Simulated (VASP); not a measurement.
Level of theory: PBE GGA with D3 dispersion (Becke-Johnson damping), VASP's PBE PAW potentials (set 64) (plane waves; VASP 6.6.1).

VASP input:

File KPOINTS:
```
Automatic mesh
0
Gamma
12 12 8
0 0 0
```

**INCAR**
```
ALGO = Fast
EDIFF = 1E-5
EDIFFG = -0.03
ENCUT = 400
GGA = PE
IBRION = 2
ISIF = 2
ISMEAR = 1
IVDW = 12
LASPH = .True.
LCHARG = .False.
LMAXMIX = 6
LREAL = .False.
LWAVE = .False.
NELM = 100
NELMIN = 4
NSW = 20
PREC = Normal
SIGMA = 0.1
SYSTEM = PtTe2
```

**POSCAR**
```
PtTe2
1
    4.0551668624     0.0000000000     0.0000000000
   -2.0275834311     3.5118771353     0.0000000000
    0.0000000000     0.0000000000     5.0708177225
Te Pt
2 1
Direct
  0.3333330000   0.6666670000   0.2540000000
  0.6666670000   0.3333330000   0.7460000000
  0.0000000000   0.0000000000   0.0000000000
```

POTCAR, in this order: Te Pt (PBE.64 set). Program: vasp_std.

The resulting files:

File OSZICAR:
```
       N       E                     dE             d eps       ncg     rms          rms(c)
DAV:   1     0.925767393443E+02    0.92577E+02   -0.81071E+03  4010   0.100E+03
DAV:   2    -0.104196620298E+02   -0.10300E+03   -0.10076E+03  5150   0.197E+02
DAV:   3    -0.138060900113E+02   -0.33864E+01   -0.33670E+01  4784   0.389E+01
DAV:   4    -0.138503811071E+02   -0.44291E-01   -0.44274E-01  5418   0.477E+00
DAV:   5    -0.138509045416E+02   -0.52343E-03   -0.52342E-03  4869   0.412E-01    0.140E+01
RMM:   6    -0.135793384540E+02    0.27157E+00   -0.17379E+00  3930   0.873E+00    0.868E+00
RMM:   7    -0.134850135802E+02    0.94325E-01   -0.29205E-01  3930   0.362E+00    0.437E+00
RMM:   8    -0.134603254150E+02    0.24688E-01   -0.63907E-02  3930   0.208E+00    0.354E-01
RMM:   9    -0.134601876611E+02    0.13775E-03   -0.96814E-03  3959   0.703E-01    0.234E-01
RMM:  10    -0.134602766532E+02   -0.88992E-04   -0.22869E-03  3943   0.395E-01    0.989E-02
RMM:  11    -0.134602027785E+02    0.73875E-04   -0.61803E-04  3944   0.190E-01    0.197E-02
RMM:  12    -0.134602039428E+02   -0.11643E-05   -0.97214E-05  3738   0.680E-02
   1 F= -.15160167E+02 E0= -.15160096E+02  d E =-.151602E+02
       N       E                     dE             d eps       ncg     rms          rms(c)
DAV:   1    -0.134998738358E+02   -0.39671E-01   -0.15203E+00  3951   0.703E+00    0.720E-01
RMM:   2    -0.135027121403E+02   -0.28383E-02   -0.42294E-02  3930   0.135E+00    0.311E-01
RMM:   3    -0.135029398867E+02   -0.22775E-03   -0.43369E-03  3932   0.538E-01    0.201E-01
RMM:   4    -0.135029838489E+02   -0.43962E-04   -0.90426E-04  3972   0.236E-01    0.122E-01
RMM:   5    -0.135029916723E+02   -0.78234E-05   -0.22297E-04  3960   0.119E-01    0.371E-02
RMM:   6    -0.135029947018E+02   -0.30295E-05   -0.50339E-05  3136   0.548E-02
   2 F= -.15205028E+02 E0= -.15204950E+02  d E =-.448607E-01
       N       E                     dE             d eps       ncg     rms          rms(c)
DAV:   1    -0.135092030044E+02   -0.62113E-02   -0.78068E-01  4140   0.503E+00    0.468E-01
RMM:   2    -0.135106683878E+02   -0.14654E-02   -0.22332E-02  3930   0.983E-01    0.213E-01
RMM:   3    -0.135107560610E+02   -0.87673E-04   -0.22514E-03  3932   0.394E-01    0.146E-01
RMM:   4    -0.135107772228E+02   -0.21162E-04   -0.44855E-04  3966   0.170E-01    0.899E-02
RMM:   5    -0.135107796304E+02   -0.24076E-05   -0.11531E-04  3729   0.860E-02    0.243E-02
RMM:   6    -0.135107814604E+02   -0.18300E-05   -0.26364E-05  2774   0.400E-02
   3 F= -.15214146E+02 E0= -.15214091E+02  d E =-.539792E-01
```

### OUTCAR
```
------------------------ aborting loop because EDIFF is reached ----------------------------------------
 Edisp (eV)   -1.70337
  FORCE on cell =-STRESS in cart. coord.  units (eV):
  Direction    XX          YY          ZZ          XY          YZ          ZX
  --------------------------------------------------------------------------------------
  Total      -0.06895    -0.06895     0.02443    -0.00000     0.00000     0.00000
  in kB      -1.52980    -1.52980     0.54209    -0.00000     0.00000     0.00000
  external pressure =       -0.84 kB  Pullay stress =        0.00 kB
  volume of cell :       72.21
      direct lattice vectors                 reciprocal lattice vectors
     4.055166862  0.000000000  0.000000000     0.246598977  0.142374001  0.000000000
    -2.027583431  3.511877135  0.000000000     0.000000000  0.284748003  0.000000000
     0.000000000  0.000000000  5.070817723     0.000000000  0.000000000  0.197206852
  FREE ENERGIE OF THE ION-ELECTRON SYSTEM (eV)
  ---------------------------------------------------
  free  energy   TOTEN  =       -15.2141464741 eV

  energy  without entropy=      -15.2139786348  energy(sigma->0) =      -15.21409053

 reached required accuracy - stopping structural energy minimisation
```
(Selected blocks of OUTCAR.)

File CONTCAR:
```
PtTe2
   1.00000000000000
     4.0551668624000001    0.0000000000000000    0.0000000000000000
    -2.0275834311000001    3.5118771352999998    0.0000000000000000
     0.0000000000000000    0.0000000000000000    5.0708177225000002
  Te              Pt
     2     1
Direct
     0.3333330000000032    0.6666669999999968    0.2674401832269311
     0.6666669999999968    0.3333330000000032    0.7325598167730689
     0.0000000000000000    0.0000000000000000    0.0000000000000000
```

The compound is PtTe2 in the 1T layered structure. This run relaxes the ions in a fixed cell. Symmetry was kept, so distortions that lower it aren't found.
